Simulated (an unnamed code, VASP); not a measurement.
# Ti2H2CO2 (Ti2C(OH)2 MXene, 2 layers, AB) in two plane-wave programs, part 3 of 3

One calculation is typed for both programs; each brings its own data sets. How far apart do they land? Of the first pair: The structure shown is the start of the unnamed-code relaxation below; VASP solves that cell, so the two are compared at the walk's first step.

VASP 6.6.1 and the unnamed code.

So far. Step 5 (unnamed code: relaxation, PBE with D4): This is the run of step 2 again, met here at its other cell.

**6. VASP: single point, PBE with D4, relaxed cell, pair 2**

Level of this step: PBE with D4, zero-moment start; plane waves and PAW (H, O, Ti_sv, C) (VASP).

The same cell, functional, mesh and smearing now go to VASP, with its own data sets.

INCAR reads:

```
SYSTEM = Ti2H2CO2
PREC = Accurate
ENCUT = 520
EDIFF = 1E-06
NELM = 200
ISMEAR = -1
SIGMA = 0.05
LREAL = .FALSE.
ALGO = Normal
GGA = PE
IVDW = 13
NBANDS = 63
ISPIN = 2
MAGMOM = -0 0 -0 0 0 0 -0 -0 -0 -0 0 0 0 -0
LASPH = .TRUE.
LMAXMIX = 4
LORBIT = 11
LWAVE = .FALSE.
LCHARG = .FALSE.
ISIF = 2
LDIPOL = .TRUE.
IDIPOL = 3
DIPOL = 0.5 0.5 0.5
LVHAR = .TRUE.
GGA_COMPAT = .FALSE.
NELMDL = -8
KPAR = 4
```

POSCAR reads:

```
Ti2H2CO2
1.0
    3.0490550482      0.0000000000      0.0000000000
   -1.5245275241      2.6405591293      0.0000000000
    0.0000000000      0.0000000000     62.0061204506
H O Ti C
4 4 4 2
Direct
    0.3333333333      0.6666666666      0.3692798785
    0.6666666666      0.3333333333      0.4782741458
    0.6666666666      0.3333333333      0.5217258501
    0.9999999999      1.0000000000      0.6307201173
    0.3333333333      0.6666666666      0.3849424003
    0.6666666666      0.3333333333      0.4625268285
    0.6666666666      0.3333333333      0.5374731673
    0.9999999999      1.0000000000      0.6150575956
    0.6666666666      0.3333333333      0.4054305585
    0.3333333333      0.6666666666      0.4423472266
    0.9999999999      1.0000000000      0.5576527692
    0.6666666666      0.3333333333      0.5945694373
    0.9999999999      1.0000000000      0.4238196627
    0.3333333333      0.6666666666      0.5761803332
```

KPOINTS reads:

```
Automatic mesh
0
Gamma
10 10 1
0 0 0
```

The projector-augmented-wave data sets are H, O, Ti_sv and C (PBE family, release 64).

Launch:

```
> mpirun -np 4 vasp_std
```

Output:

```text
[banner, memory and clock lines left out]
running    4 mpi-ranks, on    1 nodes
[...]
LDA part: xc-table for (Slater+PW92), standard interpolation
 [... a notice as in an earlier step ...]

 POSCAR, INCAR and KPOINTS ok, starting setup
[...]
entering main loop
       N       E                     dE             d eps       ncg     rms          rms(c)
DAV:   1     0.979490715417E+03    0.97949E+03   -0.40837E+04  4072   0.117E+03
DAV:   2     0.351099256732E+02   -0.94438E+03   -0.90419E+03  4144   0.370E+02
DAV:   3    -0.113190070807E+03   -0.14830E+03   -0.14623E+03  4755   0.143E+02
DAV:   4    -0.128281855471E+03   -0.15092E+02   -0.15045E+02  5521   0.424E+01
[...]
DAV:  29    -0.102872217235E+03    0.82832E-06   -0.16213E-05  2754   0.636E-03    0.552E-04
DAV:  30    -0.102872218787E+03   -0.15525E-05   -0.78375E-06  2708   0.433E-03    0.337E-04
DAV:  31    -0.102872218086E+03    0.70135E-06   -0.27891E-06  2728   0.250E-03
   1 F= -.10497240E+03 E0= -.10495735E+03  d E =-.300929E-01  mag=    -0.0000
```

From OUTCAR (step 6):

```text
  Edisp (eV):   -2.10018

  Total      -0.87052    -0.87052    -0.17563    -0.00000     0.00000     0.00000
  in kB      -2.79380    -2.79380    -0.56365    -0.00000     0.00000     0.00000
  external pressure =       -2.05 kB  Pullay stress =        0.00 kB

 POSITION                                       TOTAL-FORCE (eV/Angst)
 -----------------------------------------------------------------------------------
     -0.00000      1.76037     22.89761        -0.000000      0.000000     -0.064095
      1.52453      0.88019     29.65592        -0.000000      0.000000      0.052643
      1.52453      0.88019     32.35020         0.000000      0.000000     -0.052643
      3.04906      0.00000     39.10851        -0.000000     -0.000000      0.064095
     -0.00000      1.76037     23.86878         0.000000      0.000000      0.091868
      1.52453      0.88019     28.67949        -0.000000      0.000000     -0.082352
      1.52453      0.88019     33.32663         0.000000     -0.000000      0.082352
      3.04906      0.00000     38.13734        -0.000000     -0.000000     -0.091868
      1.52453      0.88019     25.13918        -0.000000      0.000000     -0.016145
     -0.00000      1.76037     27.42824         0.000000      0.000000      0.016952
      3.04906      0.00000     34.57788        -0.000000     -0.000000     -0.016952
      1.52453      0.88019     36.86694        -0.000000     -0.000000      0.016145
      3.04906      0.00000     26.27941        -0.000000      0.000000      0.001636
     -0.00000      1.76037     35.72671        -0.000000     -0.000000     -0.001636
 -----------------------------------------------------------------------------------
    total drift:                                0.000002      0.000001      0.002653

  FREE ENERGIE OF THE ION-ELECTRON SYSTEM (eV)
  ---------------------------------------------------
  free  energy   TOTEN  =      -104.9724013115 eV

  energy  without entropy=     -104.9423084375  energy(sigma->0) =     -104.95735487

 magnetization (x)
# of ion       s       p       d       tot
------------------------------------------
    1       -0.000  -0.000   0.000  -0.000
    2       -0.000  -0.000   0.000  -0.000
    3       -0.000  -0.000   0.000  -0.000
    4       -0.000  -0.000   0.000  -0.000
    5       -0.000   0.000   0.000   0.000
    6       -0.000   0.000   0.000   0.000
    7       -0.000   0.000   0.000   0.000
    8       -0.000   0.000   0.000   0.000
    9        0.000  -0.000  -0.000  -0.000
   10        0.000  -0.000  -0.000  -0.000
   11        0.000  -0.000  -0.000  -0.000
   12        0.000  -0.000  -0.000  -0.000
   13        0.000   0.000   0.000   0.000
   14        0.000   0.000   0.000   0.000
--------------------------------------------------
tot          0.000   0.000  -0.000  -0.000

[... 1 part as in an earlier step ...]

[... 2 further parts left out ...]
[key lines of the parts left out:]
E-fermi :   0.4231
```

**7. Side by side**

Forces on 7 of the 14 atoms, those with the largest forces and the largest differences (eV/Å; atoms numbered as in POSCAR):

| atom | unnamed code x, y, z | VASP x, y, z |
| --- | --- | --- |
| H1 | 0.000, 0.000, -0.002 | 0.000, 0.000, -0.064 |
| H3 | 0.000, 0.000, -0.003 | 0.000, 0.000, -0.053 |
| H4 | 0.000, 0.000, 0.002 | 0.000, 0.000, 0.064 |
| O5 | 0.000, 0.000, 0.003 | 0.000, 0.000, 0.092 |
| O6 | 0.000, 0.000, -0.004 | 0.000, 0.000, -0.082 |
| O7 | 0.000, 0.000, 0.004 | 0.000, 0.000, 0.082 |
| O8 | 0.000, 0.000, -0.003 | 0.000, 0.000, -0.092 |

The forces differ by 32 meV/Å r.m.s., where the r.m.s. force is 0.001 eV/Å in the unnamed code and 0.033 eV/Å in VASP: the atoms lie near their places of rest in the unnamed code, so a percentage would say little (all taken over all components). Where the cell holds vacuum, a pressure given here is an average over it and none of the material.

**8. Results**

```
r.m.s. force difference (single point, PBE with D4, start cell, pair 1)   : 2.4 % of the r.m.s. force
r.m.s. force difference (single point, PBE with D4, relaxed cell, pair 2) : 32 meV/Å
```

The r.m.s. force difference is 32 meV/Å (single point, PBE with D4, relaxed cell, pair 2), beyond the 12 meV/Å picked in this series as the mark of a large difference. The single point, PBE with D4, start cell, pair 1 pair compares unlike magnetic states, so its differences don't measure the programs. The single point, PBE with D4, relaxed cell, pair 2 pair compares unlike magnetic states, so its differences don't measure the programs. What causes the difference of the single point, PBE with D4, relaxed cell, pair 2 pair stays open here. Such differences can come from data sets, numerical settings and the points named under the comparisons, not from the functional's error against experiment.

[Lines on the potential files, build, host, timing and source positions are cut from VASP's logs without a mark.]

[Logs are printed without paths, hosts, clocks, repeated set-up lines and the standing remarks that a program may print on its own settings, such as how far it seeks lower states.]

[Hosts, paths, dates, database ids (printed as entryN), source tags and the programs' standing remarks are cut or masked in the printed files.]

[VASP runs that did not converge can be left out without a line of their own.]
